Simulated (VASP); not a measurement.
# NbSeS in VASP: a series of runs

One slab, NbSeS, is run at these levels: PBE+D3(BJ); tasks: single point.

Everything below comes from runs of VASP 6.6.1. Logs are shortened: lines on timing, memory, paths and dates and some standing lists are left out, and cuts for length are marked.

### 1 The structure

The cell holds a slab with vacuum, 3 atoms: a = 3.373 Å, b = 3.373 Å, c = 32.000 Å, α = 90.00°, β = 90.00°, γ = 120.00°.

The cell was built by a generator and needn't be a form met in nature.

### 2 Single point, PBE+D3(BJ)

Input file INCAR:

```
PREC = Accurate ; ENCUT = 520
EDIFF = 1E-6 ; ISMEAR = 0
SIGMA = 0.1 ; LREAL = False
LASPH = True ; NELM = 100
ALGO = Fast ; ISIF = 2
LWAVE = False ; LCHARG = False
LDIPOL = True ; IDIPOL = 3
DIPOL = 0.5 0.5 0.500 ; GGA = PE
IVDW = 12 ; NBANDS = 20
```

Input file KPOINTS:

```
Automatic mesh
0
Gamma
  15 15 1
```

Input file POSCAR:

```
NbSeS
1.0
    3.3726767403      0.0000000000      0.0000000000
   -1.6863383701      2.9208237358      0.0000000000
    0.0000000000      0.0000000000     32.0000000000
Nb S Se
1 1 1
Direct
    0.0000000000      0.0000000000      0.5023334784
    0.3333333333      0.6666666667      0.5496374210
    0.3333333333      0.6666666667      0.4480291006
```

Potentials or basis: VASP PAW PBE potentials, release 64 (Nb_sv, S, Se).

Started as:

```sh
$ cat potpaw_PBE.64/Nb_sv/POTCAR potpaw_PBE.64/S/POTCAR potpaw_PBE.64/Se/POTCAR > POTCAR
$ mpirun -np 1 vasp_std > vasp.out
```

OUTCAR:

```text
PREC = Accurate
   ENCUT = 520
   EDIFF = 1E-6
   ISMEAR = 0
   LREAL = False
   LASPH = True
   NELM = 100
   ISIF = 2
   GGA = PE
   IVDW = 12
 IVDW          = 12

 ion  position               nearest neighbor table
   1  0.000  0.000  0.502-   2 2.47   2 2.47   2 2.47   3 2.61   3 2.61   3 2.61
   2  0.333  0.667  0.550-   1 2.47   1 2.47   1 2.47
   3  0.333  0.667  0.448-   1 2.61   1 2.61   1 2.61

  LATTYP: Found a hexagonal cell.
 ALAT       =     3.3726767403
 C/A-ratio  =     9.4880127756

  Lattice vectors:

 A1 = (   3.3726767403,   0.0000000000,   0.0000000000)
 A2 = (  -1.6863383701,   2.9208237358,   0.0000000000)
 A3 = (   0.0000000000,   0.0000000000,  32.0000000000)

Analysis of symmetry for initial positions (statically):
=====================================================================
 Subroutine PRICEL returns:
 Original cell was already a primitive cell.

 Routine SETGRP: Setting up the symmetry group for a
 hexagonal supercell.

 Subroutine GETGRP returns: Found  6 space group operations
 (whereof  6 operations were pure point group operations)
 out of a pool of 24 trial point group operations.

The static configuration has the point symmetry C_3v.

Analysis of symmetry for dynamics (positions and initial velocities):
=====================================================================
 Subroutine PRICEL returns:
 Original cell was already a primitive cell.

 Routine SETGRP: Setting up the symmetry group for a
 hexagonal supercell.

 Subroutine GETGRP returns: Found  6 space group operations
 (whereof  6 operations were pure point group operations)
 out of a pool of 24 trial point group operations.

The dynamic configuration has the point symmetry C_3v.

 Subroutine INISYM returns: Found  6 space group operations
 (whereof  6 operations are pure point group operations),
 and found     1 'primitive' translations

----------------------------------------------------------------------------------------

                                     Primitive cell

  volume of cell :     315.2318

  direct lattice vectors                    reciprocal lattice vectors
     3.372676740  0.000000000  0.000000000     0.296500399  0.171184585  0.000000000
    -1.686338370  2.920823736  0.000000000     0.000000000  0.342369171  0.000000000
     0.000000000  0.000000000 32.000000000     0.000000000  0.000000000  0.031250000

  length of vectors
     3.372676740  3.372676740 32.000000000     0.342369171  0.342369171  0.031250000

  position of ions in fractional coordinates (direct lattice)
     0.000000000  0.000000000  0.502333478
     0.333333333  0.666666667  0.549637421
     0.333333333  0.666666667  0.448029101

  ion indices of the primitive-cell ions
   primitive index   ion index
                 1           1
                 2           2
                 3           3

----------------------------------------------------------------------------------------

 KPOINTS: Automatic mesh

Automatic generation of k-mesh.
 Grid dimensions read from file:
 generate k-points for:   15   15    1

 Generating k-lattice:

  Cartesian coordinates                     Fractional coordinates (reciprocal lattice)
     0.019766693  0.011412306  0.000000000     0.066666667  0.000000000  0.000000000
     0.000000000  0.022824611  0.000000000     0.000000000  0.066666667  0.000000000
     0.000000000  0.000000000  0.031250000     0.000000000  0.000000000  1.000000000

  Length of vectors
     0.022824611  0.022824611  0.031250000

  Shift w.r.t. Gamma in fractional coordinates (k-lattice)
     0.000000000  0.000000000  0.000000000

 Subroutine IBZKPT returns following result:
 ===========================================

 Found     27 irreducible k-points:

 Following reciprocal coordinates:
            Coordinates               Weight
  0.000000  0.000000  0.000000      1.000000
  0.066667  0.000000  0.000000      6.000000
  0.133333  0.000000  0.000000      6.000000
  0.200000  0.000000  0.000000      6.000000
  0.266667  0.000000  0.000000      6.000000
  0.333333 -0.000000  0.000000      6.000000
[... 16 lines left out ...]
  0.333333  0.200000  0.000000     12.000000
  0.400000  0.200000  0.000000      6.000000
 [... further k-points ...]
   k-points           NKPTS =     27   k-points in BZ     NKDIM =     27   number of bands    NBANDS=     20
   number of dos      NEDOS =    301   number of ions     NIONS =      3
   total plane-waves  NPLWV = 188160
   dimension x,y,z NGX =    28 NGY =   28 NGZ =  240
   dimension x,y,z NGXF=    56 NGYF=   56 NGZF=  480
   ions per type =               1   1   1
   NGX,Y,Z   is equivalent  to a cutoff of  13.80, 13.80, 12.47 a.u.
   NGXF,Y,Z  is equivalent  to a cutoff of  27.60, 27.60, 24.94 a.u.
 SYSTEM =  unknown system
   PREC   = accura    normal or accurate (medium, high low for compatibility)
   ISTART =      0    job   : 0-new  1-cont  2-samecut
   ICHARG =      2    charge: 1-file 2-atom 10-const
   ISPIN  =      1    spin polarized calculation?
   LNONCOLLINEAR =      F non collinear calculations
   LSORBIT =      F    spin-orbit coupling
   LASPH  =      T    aspherical Exc in radial PAW
   ENCUT  =  520.0 eV  38.22 Ry    6.18 a.u.   6.27  6.27 59.50*2*pi/ulx,y,z
   NELM   =    100;   NELMIN=  2; NELMDL= -5     # of ELM steps
   EDIFF  = 0.1E-05   stopping-criterion for ELM
   LREAL  =      F    real-space projection
   EDIFFG = 0.1E-04   stopping-criterion for IOM
   NSW    =      0    number of steps for IOM
   IBRION =     -1    ionic relax: 0-MD 1-quasi-New 2-CG
   NFREE  =      0    steps in history (QN), initial steepest desc. (CG)
   ISIF   =      2    stress and relaxation
   ISYM   =      2    0-nonsym 1-usesym 2-fastsym
   POTIM  = 0.5000    time-step for ionic-motion
   TEBEG  =    0.0;   TEEND  =   0.0 temperature during run
   PSTRESS=    0.0 pullay stress
   NELECT =      25.0000    total number of electrons
   NUPDOWN=      -1.0000    fix difference up-down
   EMIN   =  10.00;   EMAX   =-10.00  energy-range for DOS
   EFERMI =   0.00;   METHOD = LEGACY
   ISMEAR =     0;   SIGMA  =   0.10  broadening in eV -4-tet -1-fermi 0-gaus
   EFERMI_NEDOS =   21; number of points for ismear=-14 and -15
   IALGO  =     68    algorithm
   IMIX   =      4    mixing-type and parameters
     AMIX     =   0.40;   BMIX     =  1.00
     AMIX_MAG =   1.60;   BMIX_MAG =  1.00
  volume/ion in A,a.u.               =     105.08       709.10
  Fermi-wavevector in a.u.,A,eV,Ry     =   0.703361  1.329159  6.731025  0.494716
  Thomas-Fermi vector in A             =   1.788311
   LORBIT       =      0    0 simple, 1 ext, 2 COOP (PROOUT), +10 PAW based schemes
   GGA     = PE    functional components
   LHFCALC =     F    Hartree Fock is set to
   AEXX    =    0.0000 exact exchange contribution
   IVDW    =    12    specifies the selected vdW correction
   LEPSILON=     F    determine dielectric tensor
   LRPA    =     F    only Hartree local field effects (RPA)
 non-spin polarized calculation
 RMM-DIIS sequential band-by-band and
 Gauss-broadening in eV      SIGMA  =   0.10
  energy-cutoff  :      520.00
  volume of cell :      315.23
 maximum number of plane-waves:      8531
 NGX is ok and might be reduce to    28
   NGX = 13   NGY = 13   NGZ =119

 number of electron      24.9999999 magnetization

 dipolmoment           0.000000      0.000000      0.012733 electrons x Angstroem

 Free energy of the ion-electron system (eV)
  ---------------------------------------------------
  ext. energy  EPLUGINS =         0.00000000
  ---------------------------------------------------
  free energy    TOTEN  =       -20.71908376 eV

  energy without entropy =      -20.70456981  energy(sigma->0) =      -20.71182679

 E-fermi :  -3.4281     XC(G=0):  -2.3754

 val. band max:       -3.4519744199   @ k =   0.2667   0.2000   0.0000
 cond. band min:      -3.3939038576   @ k =   0.2000   0.0667   0.0000
 fundamental gap:      0.0580705623
 Fermi energy:        -3.4281229284

 k-point     1 :       0.0000    0.0000    0.0000
  band No.  band energies     occupation
      1     -58.3939      2.00000
      2     -34.4897      2.00000
      3     -34.3297      2.00000
      4     -34.3297      2.00000
      5     -17.0652      2.00000
      6     -15.9260      2.00000
[... 12 lines left out ...]
     19       1.9890      0.00000
     20       2.1990      0.00000

 k-point     2 :       0.0667    0.0000    0.0000
  band No.  band energies     occupation
      1     -58.3926      2.00000
      2     -34.4866      2.00000
      3     -34.3445      2.00000
      4     -34.3330      2.00000
      5     -17.0098      2.00000
      6     -15.9046      2.00000
[... 12 lines left out ...]
     19       2.1032      0.00000
     20       2.3532      0.00000

 k-point     3 :       0.1333    0.0000    0.0000
  band No.  band energies     occupation
      1     -58.3888      2.00000
      2     -34.4778      2.00000
      3     -34.3861      2.00000
      4     -34.3423      2.00000
      5     -16.8495      2.00000
      6     -15.8428      2.00000
[... 12 lines left out ...]
     19       2.3850      0.00000
     20       2.7000      0.00000

 k-point     4 :       0.2000    0.0000    0.0000
  band No.  band energies     occupation
      1     -58.3834      2.00000
      2     -34.4652      2.00000
      3     -34.4463      2.00000
      4     -34.3560      2.00000
      5     -16.6023      2.00000
      6     -15.7482      2.00000
[... 429 lines left out ...]
 k-point    23 :       0.3333    0.2000    0.0000
  band No.  band energies     occupation
      1     -58.3621      2.00000
      2     -34.6175      2.00000
      3     -34.4687      2.00000
      4     -34.4138      2.00000
      5     -15.4864      2.00000
      6     -15.3020      2.00000
[... 12 lines left out ...]
     19       4.7385      0.00000
     20       5.1601      0.00000

 k-point    24 :       0.4000    0.2000    0.0000
  band No.  band energies     occupation
      1     -58.3610      2.00000
      2     -34.6241      2.00000
      3     -34.4762      2.00000
      4     -34.4113      2.00000
      5     -15.4261      2.00000
      6     -15.2698      2.00000
[... 12 lines left out ...]
     19       4.9544      0.00000
     20       5.4978      0.00000

 [... further k-points ...]

------------------------ aborting loop because EDIFF is reached ----------------------------------------

 vacuum level on the upper side and lower side of the slab       (xc-potential included)         0.108        -0.122

 Edisp (eV)   -0.96339

 E8    (eV) :    -0.4385

  FORCE on cell =-STRESS in cart. coord.  units (eV):
  Direction    XX          YY          ZZ          XY          YZ          ZX
  --------------------------------------------------------------------------------------
  -------------------------------------------------------------------------------------
  Total      -0.01047    -0.01047    -0.19438    -0.00000    -0.00000     0.00000
  in kB      -0.05321    -0.05321    -0.98793    -0.00000    -0.00000     0.00000
  external pressure =       -0.36 kB  Pullay stress =        0.00 kB

 VOLUME and BASIS-vectors are now :
 -----------------------------------------------------------------------------
  energy-cutoff  :      520.00
  volume of cell :      315.23
      direct lattice vectors                 reciprocal lattice vectors
     3.372676740  0.000000000  0.000000000     0.296500399  0.171184585  0.000000000
    -1.686338370  2.920823736  0.000000000     0.000000000  0.342369171  0.000000000
     0.000000000  0.000000000 32.000000000     0.000000000  0.000000000  0.031250000

 POSITION                                       TOTAL-FORCE (eV/Angst)
 -----------------------------------------------------------------------------------
      0.00000      0.00000     16.07467         0.000000     -0.000000      0.048674
     -0.00000      1.94722     17.58840        -0.000000      0.000000     -0.078686
     -0.00000      1.94722     14.33693        -0.000000      0.000000      0.030012
 -----------------------------------------------------------------------------------
    total drift:                                0.000000     -0.000000      0.000309

  FREE ENERGIE OF THE ION-ELECTRON SYSTEM (eV)
  ---------------------------------------------------
  free  energy   TOTEN  =       -21.6824728788 eV

  energy  without entropy=      -21.6679589246  energy(sigma->0) =      -21.67521590

 vacuum level on the upper side and lower side of the slab         2.387         2.153
```

Run time: 8.1 min. Hardware: 1 thread of Intel Xeon Platinum 8259CL at 2.50GHz (Skylake/Cascade Lake), shared host; peak memory 0.54 GiB.

Results:

```yaml
Free_energy: -21.6825 eV
Largest_force: 0.079 eV/Å
Band_gap_on_the_k_mesh: none (metal or under the smearing width)
Dispersion_energy_per_atom: -0.321 eV
```

Forces on the atoms (eV/Å):
```
Nb   0.000  0.000  0.049
S    0.000  0.000 -0.079
Se   0.000  0.000  0.030
```

### 3 Single point, PBE+D3(BJ)

This run uses another cell than the first one, of 117.21 Å³/atom, 1.115 times its volume.

Input file INCAR:

```
SYSTEM = NbSeS
PREC = Accurate ; ENCUT = 520
EDIFF = 1E-6 ; ISMEAR = 0
SIGMA = 0.1 ; LREAL = .False.
LASPH = .True. ; NELM = 80
ALGO = Fast ; ISIF = 2
LWAVE = .False. ; LCHARG = .False.
LDIPOL = .True. ; IDIPOL = 3
DIPOL = 0.5 0.5 0.500 ; GGA = PE
IVDW = 12 ; NBANDS = 20
```

Input file KPOINTS:

```
regular mesh
0
Gamma
  6 6 1
  0 0 0
```

Input file POSCAR:

```
NbSeS
1.0
    3.5621038400      0.0000000000      0.0000000000
   -1.7810519200      3.0848724164      0.0000000000
    0.0000000000      0.0000000000     32.0000000000
Nb S Se
1 1 1
Direct
    0.0000000000      0.0000000000      0.5000000000
    0.3333333333      0.6666666667      0.5522528236
    0.3333333333      0.6666666667      0.4477471764
```

Potentials or basis: VASP PAW PBE potentials, release 64 (Nb_sv, S, Se).

Started as:

```sh
$ cat potpaw_PBE.64/Nb_sv/POTCAR potpaw_PBE.64/S/POTCAR potpaw_PBE.64/Se/POTCAR > POTCAR
$ mpirun -np 1 vasp_std > vasp.out
```

OUTCAR:

```text
SYSTEM = NbSeS
   PREC = Accurate
   ENCUT = 520
   EDIFF = 1E-6
   ISMEAR = 0
   LREAL = .False.
   LASPH = .True.
   NELM = 80
   ISIF = 2
   GGA = PE
   IVDW = 12
 IVDW          = 12

 ion  position               nearest neighbor table
   1  0.000  0.000  0.500-   2 2.65   3 2.65   2 2.65   3 2.65   2 2.65   3 2.65
   2  0.333  0.667  0.552-   1 2.65   1 2.65   1 2.65
   3  0.333  0.667  0.448-   1 2.65   1 2.65   1 2.65

  LATTYP: Found a hexagonal cell.
 ALAT       =     3.5621038400
 C/A-ratio  =     8.9834551258

  Lattice vectors:

 A1 = (   3.5621038400,   0.0000000000,   0.0000000000)
 A2 = (  -1.7810519200,   3.0848724164,   0.0000000000)
 A3 = (   0.0000000000,   0.0000000000,  32.0000000000)

Analysis of symmetry for initial positions (statically):
=====================================================================
 Subroutine PRICEL returns:
 Original cell was already a primitive cell.

 Routine SETGRP: Setting up the symmetry group for a
 hexagonal supercell.

 Subroutine GETGRP returns: Found  6 space group operations
 (whereof  6 operations were pure point group operations)
 out of a pool of 24 trial point group operations.

The static configuration has the point symmetry C_3v.

Analysis of symmetry for dynamics (positions and initial velocities):
=====================================================================
 Subroutine PRICEL returns:
 Original cell was already a primitive cell.

 Routine SETGRP: Setting up the symmetry group for a
 hexagonal supercell.

 Subroutine GETGRP returns: Found  6 space group operations
 (whereof  6 operations were pure point group operations)
 out of a pool of 24 trial point group operations.

The dynamic configuration has the point symmetry C_3v.

 Subroutine INISYM returns: Found  6 space group operations
 (whereof  6 operations are pure point group operations),
 and found     1 'primitive' translations

----------------------------------------------------------------------------------------

                                     Primitive cell

[... 101 lines left out ...]
   AEXX    =    0.0000 exact exchange contribution
   IVDW    =    12    specifies the selected vdW correction
   LEPSILON=     F    determine dielectric tensor
   LRPA    =     F    only Hartree local field effects (RPA)
 non-spin polarized calculation
 RMM-DIIS sequential band-by-band and
 Gauss-broadening in eV      SIGMA  =   0.10
  energy-cutoff  :      520.00
  volume of cell :      351.64
 maximum number of plane-waves:      9551
 NGX is ok and might be reduce to    28
   NGX = 13   NGY = 13   NGZ =119

 number of electron      25.0000000 magnetization

 dipolmoment           0.000000      0.000000      0.040722 electrons x Angstroem

 Free energy of the ion-electron system (eV)
  ---------------------------------------------------
  ext. energy  EPLUGINS =         0.00000000
  ---------------------------------------------------
  free energy    TOTEN  =       -20.34215149 eV

  energy without entropy =      -20.31925740  energy(sigma->0) =      -20.33070444

 E-fermi :  -3.7805     XC(G=0):  -2.2835

 val. band max:       -3.8678426919   @ k =   0.1667   0.1667   0.0000
 cond. band min:      -3.7477504718   @ k =   0.3333   0.1667   0.0000
 fundamental gap:      0.1200922201
 Fermi energy:        -3.7805116227

 k-point     1 :       0.0000    0.0000    0.0000
  band No.  band energies     occupation
      1     -59.1525      2.00000
      2     -35.1323      2.00000
      3     -35.0935      2.00000
      4     -35.0935      2.00000
      5     -16.9133      2.00000
      6     -15.7571      2.00000
[... 150 lines left out ...]
     19       3.1776      0.00000
     20       5.2364      0.00000

------------------------ aborting loop because EDIFF is reached ----------------------------------------

 vacuum level on the upper side and lower side of the slab       (xc-potential included)         0.323        -0.337

 Edisp (eV)   -0.85142

 E8    (eV) :    -0.3880

  FORCE on cell =-STRESS in cart. coord.  units (eV):
  Direction    XX          YY          ZZ          XY          YZ          ZX
  --------------------------------------------------------------------------------------
  -------------------------------------------------------------------------------------
  Total      -5.34512    -5.34512    -4.27960     0.00000     0.00000    -0.00000
  in kB     -24.35422   -24.35422   -19.49936     0.00000     0.00000    -0.00000
  external pressure =      -22.74 kB  Pullay stress =        0.00 kB

 VOLUME and BASIS-vectors are now :
 -----------------------------------------------------------------------------
  energy-cutoff  :      520.00
  volume of cell :      351.64
      direct lattice vectors                 reciprocal lattice vectors
     3.562103840  0.000000000  0.000000000     0.280732973  0.162081257  0.000000000
    -1.781051920  3.084872416  0.000000000     0.000000000  0.324162515  0.000000000
     0.000000000  0.000000000 32.000000000     0.000000000  0.000000000  0.031250000

 POSITION                                       TOTAL-FORCE (eV/Angst)
 -----------------------------------------------------------------------------------
      0.00000      0.00000     16.00000         0.000000     -0.000000      1.673678
     -0.00000      2.05658     17.67209        -0.000000      0.000000     -2.110049
     -0.00000      2.05658     14.32791        -0.000000     -0.000000      0.436371
 -----------------------------------------------------------------------------------
    total drift:                                0.000000     -0.000000     -0.000079

  FREE ENERGIE OF THE ION-ELECTRON SYSTEM (eV)
  ---------------------------------------------------
  free  energy   TOTEN  =       -21.1935690279 eV

  energy  without entropy=      -21.1706749369  energy(sigma->0) =      -21.18212198

 vacuum level on the upper side and lower side of the slab         2.419         1.748
```

Run time: 3.4 min. Hardware: 1 thread of Intel Xeon Platinum 8259CL at 2.50GHz (Skylake/Cascade Lake), shared host; peak memory 0.48 GiB.

Results:

| Item | Value |
| --- | --- |
| Free energy | -21.1936 eV |
| Largest force | 2.110 eV/Å |
| Band gap on the k mesh | none (metal or under the smearing width) |
| Dispersion energy per atom | -0.284 eV |

Forces on the atoms (eV/Å):
```
Nb   0.000  0.000  1.674
S    0.000  0.000 -2.110
Se   0.000  0.000  0.436
```
